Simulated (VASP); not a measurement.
A convergence study with VASP on Nb (bcc): a few settings are varied, all else stays as given below, so the limit is that of these other settings. The cell's lengths are 1 % over those of the tabulated start, so it is off equilibrium.

```yaml
crystal:
  lattice:
    - [-1.66650, 1.66650, 1.66650]
    - [1.66650, -1.66650, 1.66650]
    - [1.66650, 1.66650, -1.66650]
  atoms:
    - { symbol: Nb, position: [0.00000, 0.00000, 0.00000] }
```

These are PBE GGA, VASP's PBE PAW potentials (set 64) (plane waves; VASP) values and carry that method's errors. The last row used: ADDGRID = .TRUE., 500 eV cut-off, 17×17×17 Γ-centred mesh, first-order Methfessel-Paxton smearing of 0.10 eV, potentials Nb_sv.

| setting | E (eV/atom) | pressure (GPa) | plane waves |
|---|---|---|---|
| ADDGRID = unset, ENCUT = 200, PREC = Low | -9.9696 | -79.13 | 135 |
| ADDGRID = unset, ENCUT = 200, PREC = Normal | -9.9693 | -79.12 | 135 |
| ADDGRID = .TRUE., ENCUT = 200, PREC = Normal | … | … | 135 |
| ADDGRID = .TRUE., ENCUT = 200, PREC = Accurate | -9.9679 | -78.98 | 135 |
| ADDGRID = unset, ENCUT = 300, PREC = Low | -10.1983 | -4.90 | 236 |
| ADDGRID = unset, ENCUT = 300, PREC = Normal | -10.1980 | -4.87 | 236 |
| ADDGRID = .TRUE., ENCUT = 300, PREC = Normal | -10.1981 | -4.87 | 236 |
| ADDGRID = .TRUE., ENCUT = 300, PREC = Accurate | -10.1970 | -4.98 | 236 |
| ADDGRID = unset, ENCUT = 400, PREC = Low | -10.2081 | -4.52 | 366 |
| ADDGRID = unset, ENCUT = 400, PREC = Normal | -10.2079 | -4.49 | 366 |
| ADDGRID = .TRUE., ENCUT = 400, PREC = Normal | -10.2079 | -4.49 | 366 |
| ADDGRID = .TRUE., ENCUT = 400, PREC = Accurate | -10.2081 | … | 366 |
| ADDGRID = unset, ENCUT = 500, PREC = Low | -10.2107 | -3.96 | 479 |
| ADDGRID = unset, ENCUT = 500, PREC = Normal | -10.2105 | -3.93 | 479 |
| ADDGRID = .TRUE., ENCUT = 500, PREC = Normal | -10.2105 | -3.93 | 479 |
| ADDGRID = .TRUE., ENCUT = 500, PREC = Accurate | -10.2105 | -3.93 | 479 |

**Question.** Fill in the missing entries.

**Answer.** 
- ADDGRID = .TRUE., ENCUT = 200, PREC = Normal, E (eV/atom): -9.9694
- ADDGRID = .TRUE., ENCUT = 200, PREC = Normal, pressure (GPa): -79.10
- ADDGRID = .TRUE., ENCUT = 400, PREC = Accurate, pressure (GPa): -4.47

Left out are rungs that failed or repeat a setting and relaxations that didn't move; long series are thinned to 24 rows.

The compound is Nb in the bcc structure. The cell was not relaxed at this level.
